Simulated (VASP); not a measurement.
Method: PBE GGA, VASP's PBE PAW potentials (set 64) (plane waves; VASP).

Input for VASP

### KPOINTS
```
Automatic mesh
0
Gamma
1 1 1
0 0 0
```

**POSCAR**
```
C31Si31
1
    8.7583314355     0.0000000000     0.0000000000
    0.0000000000     8.7583314355    -0.0000000000
   -0.0000000000    -0.0000000000     8.7583314355
Si C
31 31
Direct
  0.5000000000   0.0000000000   0.0000000000
  0.7500000000   0.2500000000   0.0000000000
  0.7500000000   0.0000000000   0.2500000000
  0.0000000000   0.0000000000   0.0000000000
  0.2500000000   0.2500000000   0.0000000000
  0.5000000000   0.5000000000   0.0000000000
  0.7500000000   0.7500000000   0.0000000000
  0.2500000000   0.0000000000   0.2500000000
  0.5002750000   0.2554940000   0.2473280000
  0.7526190000   0.4985330000   0.2498130000
  0.5000000000   0.0000000000   0.5000000000
  0.7449250000   0.2514860000   0.4952620000
  0.7500000000   0.0000000000   0.7500000000
  0.0000000000   0.5000000000   0.0000000000
  0.2500000000   0.7500000000   0.0000000000
  0.0000000000   0.2500000000   0.2500000000
  0.2549640000   0.4956990000   0.2537770000
  0.5033510000   0.7522900000   0.2500750000
  0.0000000000   0.0000000000   0.5000000000
  0.2445000000   0.2510120000   0.5022010000
  0.7458130000   0.7474860000   0.5017320000
  0.2500000000   0.0000000000   0.7500000000
  0.5026710000   0.2479020000   0.7465270000
  0.7511670000   0.4954090000   0.7555500000
  0.0000000000   0.7500000000   0.2500000000
  0.0000000000   0.5000000000   0.5000000000
  0.2518520000   0.7482540000   0.4974030000
  0.0000000000   0.2500000000   0.7500000000
  0.2517840000   0.5010360000   0.7545190000
  0.4986510000   0.7453220000   0.7451110000
  0.0000000000   0.7500000000   0.7500000000
  0.6250000000   0.1250000000   0.1250000000
  0.8750000000   0.3750000000   0.1250000000
  0.8750000000   0.1250000000   0.3750000000
  0.1250000000   0.1250000000   0.1250000000
  0.3750000000   0.3750000000   0.1250000000
  0.6250000000   0.6250000000   0.1250000000
  0.8750000000   0.8750000000   0.1250000000
  0.3750000000   0.1250000000   0.3750000000
  0.8750000000   0.6250000000   0.3750000000
  0.6250000000   0.1250000000   0.6250000000
  0.8750000000   0.3750000000   0.6250000000
  0.8750000000   0.1250000000   0.8750000000
  0.1250000000   0.6250000000   0.1250000000
  0.3750000000   0.8750000000   0.1250000000
  0.1250000000   0.3750000000   0.3750000000
  0.3739950000   0.6268990000   0.3697100000
  0.6250000000   0.8750000000   0.3750000000
  0.1250000000   0.1250000000   0.6250000000
  0.3734070000   0.3766540000   0.6219150000
  0.6233090000   0.6273450000   0.6290460000
  0.8750000000   0.8750000000   0.6250000000
  0.3750000000   0.1250000000   0.8750000000
  0.6250000000   0.3750000000   0.8750000000
  0.8750000000   0.6250000000   0.8750000000
  0.1250000000   0.8750000000   0.3750000000
  0.1250000000   0.6250000000   0.6250000000
  0.3750000000   0.8750000000   0.6250000000
  0.1250000000   0.3750000000   0.8750000000
  0.3750000000   0.6250000000   0.8750000000
  0.6250000000   0.8750000000   0.8750000000
  0.1250000000   0.8750000000   0.8750000000
```

### INCAR
```
SYSTEM = C31Si31
ISIF = 2
ALGO = Fast
MAGMOM = 62*0.0323
EDIFFG = -0.03
NELECT = 246.0
ISMEAR = 0
LCHARG = F
ISPIN = 2   ! spin-polarised
NELM = 100
IBRION = 2
NELMIN = 4
PREC = Normal
SIGMA = 0.05
LASPH = T
NSW = 60   ! most ionic steps
EDIFF = 1E-5   ! SCF stop (eV)
LORBIT = 10
LREAL = Auto   ! projection in real space or not
GGA = PE   ! PBE
LWAVE = F
ISYM = 0
NUPDOWN = 2
ENCUT = 400   ! plane-wave cut-off (eV)
```

POTCAR, in this order: Si C (PBE.64 set). Program: vasp_gam.

What will the output report for the number of irreducible k-points (NKPTS), largest plane-wave count, FFT grid (NGX, NGY, NGZ)?

| Item | Value |
|---|---|
| number of irreducible k-points (NKPTS) | 1 |
| largest plane-wave count | 6075 |
| FFT grid (NGX, NGY, NGZ) | 48 × 48 × 48 |

The cell is a supercell with a defect, built from SiC (zinc blende): vac_Si-vac_C, charge +2.
